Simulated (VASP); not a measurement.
Data:

```yaml
crystal:
  lattice:
    - [0.00000, 3.28489, 3.28489]
    - [3.28489, 0.00000, 3.28489]
    - [3.28489, 3.28489, 0.00000]
  atoms:
    - { symbol: Sn, position: [0.00000, 0.00000, 0.00000] }
    - { symbol: Sn, position: [0.25000, 0.25000, 0.25000] }
```

Method: PBE GGA with D3 dispersion (Becke-Johnson damping), VASP's PBE PAW potentials (set 64) (plane waves; VASP). Run with 520 eV cut-off, 10×10×10 Γ-centred mesh, first-order Methfessel-Paxton smearing of 0.10 eV, potentials Sn_d.

Q: The job: Sn (diamond), 2 atoms, PBE-D3(BJ), static run, 520 eV, 10×10×10 Γ-centred mesh. Roughly how much core time does it take on a busy server core?

A: About 60 core-seconds (one run on a shared machine, a rough figure). It had 47 irreducible k-points, 18 bands, up to 1925 plane waves and 13 electronic steps.

The compound is Sn in the diamond structure, grey tin, stable below 13 °C. It was relaxed first.
